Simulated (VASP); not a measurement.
Consider BiAs, space group Fm-3m.

It takes space group Fm-3m (No. 225, cubic). Conventional cell: a = 6.100 Å, b = 6.100 Å, c = 6.100 Å, α = 90.00°, β = 90.00°, γ = 90.00°. As has 6 Bi at 3.05 Å nearest. Nearest to Bi lie 6 As at 3.05 Å. Farther neighbours are not listed.

```cif
data_structure
_symmetry_space_group_name_H-M 'P 1'
_symmetry_Int_Tables_number 1
_cell_length_a 4.3134
_cell_length_b 4.3134
_cell_length_c 4.3134
_cell_angle_alpha 60.000
_cell_angle_beta 60.000
_cell_angle_gamma 60.000
_cell_volume 56.75
loop_
_atom_site_label
_atom_site_type_symbol
_atom_site_fract_x
_atom_site_fract_y
_atom_site_fract_z
_atom_site_occupancy
As1 As 0.00000 0.00000 0.00000 1
Bi2 Bi 0.50000 0.50000 0.50000 1
```

Level of theory: HSE06; plane waves and PAW (As, Bi_d); invented cell, in VASP 6.6.1. Settings: PAW datasets (As, Bi_d), PAW release PBE 64, 4×4×4 k-mesh, points per path segment 8, ENCUT 400 eV, ISMEAR 0, SIGMA 0.02 eV.

Q: Predict the electronic bands.

The 20 valence electrons fill 10 bands exactly, which allows a gap. The path shows a direct gap of 0.08 eV (valence top at L, conduction bottom at L).

Electronic bands along the path, in eV, zero at the valence-band top; v1 is the highest filled band, c1 the lowest empty one:

```tsv
point	v4	v3	v2	v1	c1	c2	c3	c4
Γ	-7.13	-1.65	-1.65	-1.65	4.20	4.20	4.20	6.39
0.43 of the way	-8.52	-2.60	-2.60	-1.06	1.73	4.57	4.70	4.70
X	-9.73	-5.99	-3.69	-3.69	3.35	6.06	6.06	7.64
0.57 of the way	-10.46	-5.67	-4.29	-2.14	3.35	4.45	6.46	7.08
W	-11.15	-5.05	-5.05	-0.08	0.87	6.00	6.00	7.48
0.57 of the way	-10.95	-5.41	-4.12	-1.58	2.44	5.03	6.09	6.69
K	-10.89	-5.49	-3.03	-2.88	3.96	3.97	5.45	6.83
0.43 of the way	-9.84	-3.65	-0.62	-0.33	0.73	0.86	4.99	6.91
Γ	-7.13	-1.65	-1.65	-1.65	4.20	4.20	4.20	6.39
0.43 of the way	-8.58	-1.46	-1.46	-1.07	2.35	2.52	2.52	6.35
L	-11.78	-0.67	-0.67	0.00	0.08	0.32	0.32	9.49
0.43 of the way	-11.61	-3.28	-1.79	-1.57	1.75	1.80	3.59	7.89
U	-10.89	-5.49	-3.03	-2.88	3.96	3.97	5.45	6.83
0.43 of the way	-10.95	-5.41	-4.12	-1.58	2.44	5.03	6.09	6.69
W	-11.15	-5.05	-5.05	-0.08	0.87	6.00	6.00	7.48
0.43 of the way	-11.42	-4.01	-3.92	-0.23	0.58	4.46	4.90	7.41
L	-11.78	-0.67	-0.67	0.00	0.08	0.32	0.32	9.49
0.57 of the way	-11.49	-4.09	-2.19	-1.99	2.37	2.44	4.73	7.18
K	-10.89	-5.49	-3.03	-2.88	3.96	3.97	5.45	6.83
jump to U	-10.89	-5.49	-3.03	-2.88	3.96	3.97	5.45	6.83
0.57 of the way	-9.99	-5.90	-3.57	-3.52	3.69	5.53	5.63	7.47
X	-9.73	-5.99	-3.69	-3.69	3.35	6.06	6.06	7.64
```

Of the projections kept (As, Bi), the largest for each band there; the rest of the weight can lie on other orbitals:

```tsv
point	v4	v3	v2	v1	c1	c2	c3	c4
Γ	As 0.50	As 0.59	As 0.59	As 0.59	Bi 0.69	Bi 0.70	Bi 0.69	Bi 0.60
X	As 0.52	Bi 0.56	As 0.50	As 0.50	Bi 0.65	Bi 0.55	Bi 0.55	As 0.62
W	As 0.96	Bi 0.54	Bi 0.54	As 0.82	Bi 0.86	As 0.77	As 0.77	Bi 0.74
K	As 0.62	Bi 0.55	As 0.51	Bi 0.52	As 0.56	Bi 0.58	Bi 0.80	As 0.65
Γ	As 0.50	As 0.59	As 0.59	As 0.59	Bi 0.69	Bi 0.69	Bi 0.69	Bi 0.60
L	As 0.92	As 0.91	As 0.91	Bi 0.64	As 0.60	Bi 0.95	Bi 0.95	As 0.76
```

The electronic bands as a text plot (rows in eV, shown from -8.0 to 4.7 only):

```
    4.4 |++++      ++         +++++                           +
    3.9 |    +++   +     +         +           +     +         +
    3.4 | +  ++ +++ +           ++  +       + +      +    +  +  +
    2.8 |               + +                  +        +     +
    2.3 |                      +     +     +    +     +    +
    1.8 |   +          +   +          +     +             +
    1.3 |  +         ++       +        +  ++     +     + +
    0.7 |                   +++        ++ +       +++  + +
    0.2 |                               ++           ++++
   -0.3 |  *          *     ***        ** *       ****** *
   -0.9 |   *        * *    ****     *******     *      **
   -1.4 |**                *   ********   ***   *      * **
   -1.9 | **        *   * *     **          *             **
   -2.4 |   *             *    *           * **       *    ***
   -3.0 |    **    *     *    *               **     *       **
   -3.5 |      ****         **              *        *    *    **
   -4.0 |          **   *                       *          *
   -4.6 |      *     * *   *                 *   *  *       *
   -5.1 |            ***  *                   *  ***         *
   -5.6 |       *  **   **                     **             *
   -6.1 |        **                                            **
   -6.7 |
   -7.2 |**                     ****
   -7.7 |  *                        *
         Γ       X    W  K        Γ      L     U  W     L   K|U X
```

Measured cost of this study's runs, whether or not they are used above (VASP, BiAs, 2 atoms, cutoff 400 eV), all on 4 MPI ranks of Intel Xeon Platinum 8375C at 2.90GHz (Ice Lake), shared host:

| run | level | k-mesh | wall time |
| --- | --- | --- | --- |
| relaxation of atoms | PBE | 8×8×8 | 9 s |
| SCF and bands | PBE | 12×12×12 | 63 s |
| SCF and bands | PBE, spin-orbit | 8×8×8 | 2.5 min |
| SCF | PBE | 4×4×4 | 4.4 s |
| SCF and bands | HSE06 | 4×4×4 | 6.3 min |

[Lines on the potential files, build, host, timing and source positions are cut from VASP's logs without a mark.]

[Logs are printed without paths, hosts, clocks, repeated set-up lines and the standing remarks that a program may print on its own settings, such as how far it seeks lower states.]

[Hosts, paths, dates, database ids (printed as entryN), source tags and the programs' standing remarks are cut or masked in the printed files.]

[In band tables of VASP the shares of atoms and orbitals are scaled to a sum of 1 inside the atoms' spheres.]
